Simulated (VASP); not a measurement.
# Mesh, vacuum, cutoff and functional for V(111), part 2 of 2

Wanted: the error that each setting leaves in the work function or ionisation potential of V(111).

VASP 6.6.1, plane waves and PAW; the level of theory is named at each step.

So far, highest filled level below the vacuum (eV): step 2 (the base run) 3.74; step 11 (a lower cutoff, ENCUT 210) 3.74; step 12 (a lower cutoff, ENCUT 280) 3.74; step 13 (another smearing width, SIGMA 0.02) 3.76; step 14 (another smearing width, SIGMA 0.4) 3.68.

## (16) Another level, functional LDA, disp none (continued)

Spin moment in the PAW sphere by atom:

```csv
atom,spin moment in the PAW sphere (μB)
V1,1.75
V2,0.12
V3,-0.34
V4,0.17
V5,0.06
V6,0.01
V7,0.06
V8,0.17
V9,-0.34
V10,0.12
V11,1.75
```

Force by atom:

```
atom  x (eV/Å)  y (eV/Å)  z (eV/Å)  size
  V1      0.00      0.00      1.84  1.84
  V2      0.00      0.00      1.12  1.12
  V3      0.00      0.00     -0.33  0.33
  V4      0.00      0.00     -0.43  0.43
  V5      0.00      0.00     -0.23  0.23
  V6      0.00      0.00      0.00  0.00
  V7      0.00      0.00      0.23  0.23
  V8      0.00      0.00      0.43  0.43
  V9      0.00      0.00      0.33  0.33
 V10      0.00      0.00     -1.12  1.12
 V11      0.00      0.00     -1.84  1.84
```

Against the base run its depth below the vacuum changes by +0.17 eV.

## (17) Another level, functional PBEsol, disp none

This step: PBEsol, spin-polarised from a ferromagnetic start; plane waves and PAW (V) (VASP 6.6.1).

INCAR

```
SYSTEM = V
PREC = Normal
ENCUT = 350
EDIFF = 1E-06
NELM = 120
ISMEAR = 1
SIGMA = 0.1
LREAL = .FALSE.
ALGO = Normal
GGA = PS
NBANDS = 44
ISPIN = 2
MAGMOM = 2 2 2 2 2 2 2 2 2 2 2
LMAXMIX = 4
LORBIT = 11
LWAVE = .FALSE.
LCHARG = .FALSE.
KPAR = 4
IDIPOL = 3
LDIPOL = .TRUE.
DIPOL = 0.5 0.5 0.5
LVHAR = .TRUE.
LVACPOTAV = .TRUE.
```

POSCAR

```
V
1.0
    4.2709249584      0.0000000000      0.0000000000
    2.1354624792      3.6987295116      0.0000000000
    0.0000000000      0.0000000000     26.7179890648
V
11
Direct
    0.6666666667      0.6666666667      0.3368516986
    0.0000000000      0.0000000000      0.3694813589
    0.3333333333      0.3333333333      0.4021110192
    0.6666666667      0.6666666667      0.4347406794
    0.0000000000      0.0000000000      0.4673703397
    0.3333333333      0.3333333333      0.5000000000
    0.6666666667      0.6666666667      0.5326296603
    0.0000000000      0.0000000000      0.5652593206
    0.3333333333      0.3333333333      0.5978889808
    0.6666666667      0.6666666667      0.6305186411
    0.0000000000      0.0000000000      0.6631483014
```

KPOINTS

```
Automatic mesh
0
Gamma
9 9 1
0 0 0
```

Potentials, in the order of the species: V (PBE family, release 64).

Started as:

```
$ mpirun -np 4 vasp_std
```

Elapsed: 3.3 min, on 4 MPI ranks of AMD EPYC 7R13 (Zen 3), shared host; peak memory 1.5 GiB.

The PAW data sets were made with PBE, which is usual practice but a small mismatch for other functionals.

Against the base run its depth below the vacuum changes by +0.06 eV.

## (18) Another level, functional RPBE, disp none

This step: RPBE, spin-polarised from a ferromagnetic start; plane waves and PAW (V) (VASP 6.6.1).

Changes to INCAR since step 17:

```diff
@@ -9,3 +9,3 @@
 ALGO = Normal
-GGA = PS
+GGA = RP
 NBANDS = 44
```

POSCAR is that of step 17.

KPOINTS is that of step 17.

Started as:

```
$ mpirun -np 4 vasp_std
```

Wall time 3.3 min (4 MPI ranks); peak memory 1.5 GiB.

Spin moment in the PAW sphere by atom:

| atom | spin moment in the PAW sphere (μB) |
| --- | --- |
| V1 | 2.27 |
| V2 | 0.12 |
| V3 | -0.81 |
| V4 | 0.27 |
| V5 | 0.08 |
| V6 | -0.12 |
| V7 | 0.08 |
| V8 | 0.27 |
| V9 | -0.81 |
| V10 | 0.12 |
| V11 | 2.27 |

Against the base run its depth below the vacuum changes by -0.12 eV.

## (19) Another level, functional optB88-vdW, disp nonlocal

This step: optB88-vdW, spin-polarised from a ferromagnetic start; plane waves and PAW (V) (VASP 6.6.1).

Changes to INCAR since step 18:

```diff
@@ -9,3 +9,8 @@
 ALGO = Normal
-GGA = RP
+GGA = BO
+AGGAC = 0
+LUSE_VDW = .TRUE.
+PARAM1 = 0.1833333333
+PARAM2 = 0.22
+LASPH = .TRUE.
 NBANDS = 44
```

POSCAR is that of step 18.

KPOINTS is that of step 18.

Started as:

```
$ mpirun -np 4 vasp_std
```

Elapsed: 7.2 min, on 4 MPI ranks; peak memory 2.6 GiB; 29 min of CPU time.

Against the base run its depth below the vacuum changes by +0.25 eV.

## (20) Another level, functional r2SCAN, disp none

This step: r2SCAN, spin-polarised from a ferromagnetic start; plane waves and PAW (V) (VASP 6.6.1).

Changes to INCAR since step 19:

```diff
@@ -9,7 +9,3 @@
 ALGO = Normal
-GGA = BO
-AGGAC = 0
-LUSE_VDW = .TRUE.
-PARAM1 = 0.1833333333
-PARAM2 = 0.22
+METAGGA = R2SCAN
 LASPH = .TRUE.
```

POSCAR is that of step 19.

KPOINTS is that of step 19.

Started as:

```
$ mpirun -np 4 vasp_std
```

The job ended after 17 min (4 MPI ranks; peak memory 1.5 GiB).

The electronic loop did not meet EDIFF within NELM cycles, so this run is left out of the comparison.

## (21) All runs together

This step: slab, study of settings, base PBE; plane waves and PAW (VASP 6.6.1).

No new run; the numbers come from the runs before.

Numbers from this step:

- highest filled level below the vacuum: 3.743 eV

Energies of other functionals are not comparable and are left out. All runs:

| change from the base run | level below the vacuum (eV) | shift (eV) | energy change (meV/atom) | core seconds |
| --- | --- | --- | --- | --- |
| base | 3.743 | 0 | 0 | 712.4 |
| mesh 3 x 3 | 3.754 | 0.011 | -6 | 232 |
| mesh 6 x 6 | 3.749 | 0.006 | -0.3 | 488 |
| mesh 12 x 12 | 3.744 | 0.002 | -0.2 | 1616 |
| vacuum 5 A | - | - | -11.3 | 244 |
| vacuum 8 A | - | - | -0.3 | 324 |
| vacuum 24 A | 3.744 | 0.001 | 0 | 1004 |
| cutoff 210 eV | 3.737 | -0.006 | -4.7 | 360 |
| cutoff 280 eV | 3.744 | 0.001 | -1.2 | 544 |
| smearing 0.02 eV | 3.756 | 0.013 | 0.1 | 772.4 |
| smearing 0.4 eV | 3.684 | -0.059 | 1 | 704.4 |
| LDA | 3.909 | 0.166 | - | 604 |
| PBEsol | 3.805 | 0.062 | - | 784.4 |
| RPBE | 3.623 | -0.12 | - | 800.4 |
| optB88-vdW | 3.995 | 0.253 | - | 1724 |

## (22) What came out

* highest filled level below the vacuum: 3.74 eV

In words: The base run puts the highest filled level 3.74 eV below the vacuum at the upper face. The meshes tried shift it by about 0.01 eV or less. The vacuum widths shift it by about 0.01 eV or less. The lower cutoffs shift it by about 0.01 eV or less. Among the smearing widths the largest shift is -0.06 eV (smearing 0.4 eV, at 0.99 times the cost). With vacuum 5 A and vacuum 8 A no flat vacuum forms, so no level is given there, and the line on vacuum widths holds for the others alone. The functionals span 0.37 eV, from RPBE to optB88-vdW. The program warns that it found no field-free region at its default tolerance, also in runs whose level could not be checked against a flat part of the potential; that adds doubt to those levels. The thickness of the slab was not varied, and the small cell can't reconstruct. Costs come from a shared host, and the base run also writes a finer density of states, so small ratios mean little. All runs hold the atoms as cut and share one family of PAW data sets, so relaxation and each functional's own lattice are left out. LASPH is on in the runs with optB88-vdW and r2SCAN and off in those with LDA, PBE, PBEsol and RPBE, so these rows differ in more than the functional.

[Lines on the potential files, build, host, timing and source positions are cut from VASP's logs without a mark.]

[Logs are printed without paths, hosts, clocks, repeated set-up lines and the standing remarks that a program may print on its own settings, such as how far it seeks lower states.]

[Hosts, paths, dates, database ids (printed as entryN), source tags and the programs' standing remarks are cut or masked in the printed files.]

[Runs that stopped without an error message from VASP are left out.]

[In band tables of VASP the shares of atoms and orbitals are scaled to a sum of 1 inside the atoms' spheres.]
